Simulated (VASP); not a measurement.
Li2Se (antifluorite) is relaxed at rising pressure, each step from the one before. Symmetry mostly holds the structure type, and other phases were not tried. The mesh follows the cell, and a change of mesh leaves a small step in the series.

Input:

```
CELL_PARAMETERS angstrom
      0.00000     2.92555     2.92555
      2.92555     0.00000     2.92555
      2.92555     2.92555     0.00000
ATOMIC_POSITIONS crystal
  Li 0.25000 0.25000 0.25000
  Li 0.75000 0.75000 0.75000
  Se 0.00000 0.00000 0.00000
```

Level of theory: LDA (Ceperley-Alder, Perdew-Zunger), VASP's LDA PAW potentials (set 64) (plane waves; VASP). Run with 620 eV cut-off, 7×7×7 Γ-centred mesh, Gaussian smearing of 0.050 eV, potentials Li_sv Se.

```
P (GPa)  V (Å³/atom)  H − H(0) (eV/atom)  space group  k-mesh
-------  -----------  ------------------  -----------  ------
0              16.69               0.000        Fm-3m   7×7×7
5              15.01               0.494        Fm-3m   7×7×7
10             13.90               0.945        Fm-3m   7×7×7
20             12.44               1.766        Fm-3m   7×7×7
30             11.48               2.513        Fm-3m   7×7×7
45             10.46               3.539        Fm-3m   8×8×8
```

Pressures at which the relaxation failed are left out.

The compound is Li2Se in the antifluorite structure.
